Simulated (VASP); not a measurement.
```
CrO2
1.0
    4.45328     0.00000     0.00000
    0.00000     4.45328     0.00000
    0.00000     0.00000     2.94303
Cr O
2 4
Direct
  0.00000   0.00000   0.50000
  0.50000   0.50000   0.00000
  0.19726   0.19726   0.00000
  0.80274   0.80274   0.00000
  0.30274   0.69726   0.50000
  0.69726   0.30274   0.50000
```

Computed with PBE GGA, VASP's PBE PAW potentials (set 64) (plane waves; VASP 6.6.1). Run with 400 eV cut-off, 5×5×7 Γ-centred mesh, Gaussian smearing of 0.27 eV, potentials Cr_pv O.

At this cut-off the stress carries a Pulay error, which pulls relaxed volumes low. Energy and stress use the plane-wave basis of the starting cell. The run has a spin-polarised start. Other spin orders were not tried in this run.

Task: The ions, cell shape and volume are relaxed. Give the cell that the relaxation ends in.

Result: 
```
CrO2
1.0
    4.40636     0.00000     0.00000
    0.00000     4.40636     0.00000
    0.00000     0.00000     2.90673
Cr O
2 4
Cartesian
  0.00000   4.40636   1.45337
  2.20318   2.20318   0.00000
  0.86837   0.86837   0.00000
  3.53799   3.53799   2.90673
  1.33481   3.07155   1.45337
  3.07155   1.33481   1.45337
```
Space group P4_2/mnm (136), at a tolerance of 0.03 Å. The cell ends with 4.00 μB, on the sites 2.08 2.08 -0.07 -0.07 -0.07 -0.07 μB.

Task: How do energy and volume change from the first to the last step?

Result: The energy (σ→0) changes by -10.1 meV/atom and the volume by -3.3 %, in 5 ionic steps.

```csv
step,E(σ→0) (eV),max force (eV/Å),pressure (GPa),volume (Å³)
1,-50.4216,0.117,-9.68,58.37
2,-50.3213,0.311,17.94,53.54
3,-50.4819,0.019,-0.19,56.49
4,-50.4819,0.022,0.02,56.45
5,-50.4820,0.003,0.06,56.44
```

The structure comes from a computed database's CrO2 entry; how it stands against other phases isn't given here. This run relaxes it. Symmetry was kept, so distortions that lower it aren't found. The k-mesh is coarse (spacing up to 0.31 per Å, 2π included), so the numbers may not be converged in it. The run is one of a series of settings (EDIFFG = -0.01, IBRION = 2, ISIF = 3, NSW = 50 against the base run), some of them coarse on purpose.
